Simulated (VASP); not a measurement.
VASP runs on MnSb (a trial cell in the zincblende structure, space group F-43m) share one base input (PBE GGA, plane waves, VASP's PBE PAW potentials (set 64)) and change the settings named in each case.

### INCAR
```
ENCUT = 400   # plane-wave cut-off (eV)
SIGMA = 0.1
LORBIT = 10
MAGMOM = 0.0 4.0
ISPIN = 2   # spin-polarised
SYSTEM = MnSb
PREC = Accurate
GGA = PE   # PBE
NELM = 100   # most electronic steps
LASPH = .TRUE.   # aspherical one-centre terms
ALGO = Normal   # blocked Davidson
LREAL = .FALSE.   # projection in real space or not
ISIF = 2
LCHARG = .FALSE.
LMAXMIX = 4   # l cut-off of mixed one-centre charges
LWAVE = .FALSE.
EDIFF = 1E-6
ISMEAR = 1
```

File POSCAR:
```
MnSb
1.0
  0.0000000000   3.1003300000   3.1003300000
  3.1003300000   0.0000000000   3.1003300000
  3.1003300000   3.1003300000   0.0000000000
Sb Mn
1 1
Cart
  1.5501650000   1.5501650000   1.5501650000
  0.0000000000   0.0000000000   0.0000000000
```

### KPOINTS
```
Automatic mesh
0
Gamma
9 9 9
0 0 0
```

POTCAR, in this order: Sb Mn_pv (PBE.64 set). Program: vasp_std.

```tsv
change	E(σ→0) (eV/atom)	pressure (GPa)	moment (μB)	−TS (eV)
base run	-6.1418	-0.63	4.00	0.0012
ISPIN = 1, the spin start removed	-5.3575	-10.07	-	0.0057
MAGMOM = 0 0	-5.3575	-10.10	0.00	0.0057
MAGMOM = 0.0 0.8	-6.1418	-0.61	4.00	0.0012
MAGMOM = 0.0 6.0	-6.1418	-0.61	4.00	0.0012
NUPDOWN = 0	-5.3575	-10.09	0.00	0.0057
NUPDOWN = 1	…	…	1.00	-0.0019
NUPDOWN = 2	…	…	2.00	-0.0004
NUPDOWN = 4	-6.1415	-0.64	4.00	0.0039
```

**Question.** Fill in the missing entries.

**Answer.** 
- NUPDOWN = 1, E(σ→0) (eV/atom): -5.5114
- NUPDOWN = 1, pressure (GPa): -8.23
- NUPDOWN = 2, E(σ→0) (eV/atom): -5.7517
- NUPDOWN = 2, pressure (GPa): -6.74

Unless said otherwise, spin-orbit coupling is left out, though it shifts the bands of the heavy elements here.

Left out are runs that ran out of time, are held back, or changed the cell or the kind of run, fixed moments of cells without a moment, rows past the twelfth, gaps on odd meshes, pressures of charged cells and columns that move by less than the noise.

The structure was generated: MnSb was put into the zincblende type (F-43m), which need not be its known phase. The cell was not relaxed at this level.
